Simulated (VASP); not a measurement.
A convergence study with VASP on ZrB2 (space group no. 191 when undisturbed): a few settings are varied, all else stays as given below, so the limit is that of these other settings. One atom is moved off its site, so that forces are finite.

```
CELL_PARAMETERS angstrom
      1.59292    -2.75903     0.00000
      1.59292     2.75903     0.00000
      0.00000     0.00000     3.54765
ATOMIC_POSITIONS crystal
  Zr 0.00000 0.00000 0.01409
  B  0.33333 0.66667 0.50000
  B  0.66667 0.33333 0.50000
```

Level of theory: PBE GGA, VASP's PBE PAW potentials (set 64) (plane waves; VASP). The last row used: 400 eV cut-off, 12×12×9 Γ-centred mesh, Fermi-Dirac smearing of 0.10 eV, potentials Zr_sv B.

```csv
setting,E (eV/atom),pressure (GPa),largest force (eV/Å),irreducible k-points
NBANDS = 9,-8.3132,-2.16,0.671,95
NBANDS = 10,-8.3200,-2.22,0.686,95
NBANDS = 11,-8.3200,-2.22,0.686,95
NBANDS = 12,-8.3200,-2.22,0.686,95
NBANDS = 13,-8.3200,-2.23,0.686,95
NBANDS = 15,-8.3200,-2.24,0.686,95
NBANDS = 19,-8.3200,-2.24,0.686,95
NBANDS = 25,-8.3200,-2.24,0.686,95
NBANDS = 41,-8.3200,-2.23,0.686,95
```

VASP warned of too few bands at NBANDS = 9; NBANDS = 10.

Left out are rungs that failed or repeat a setting and relaxations that didn't move; long series are thinned to 24 rows.

The structure is a typed ZrB2 crystal (space group no. 191). The cell was not relaxed at this level, it is distorted from the ideal structure.
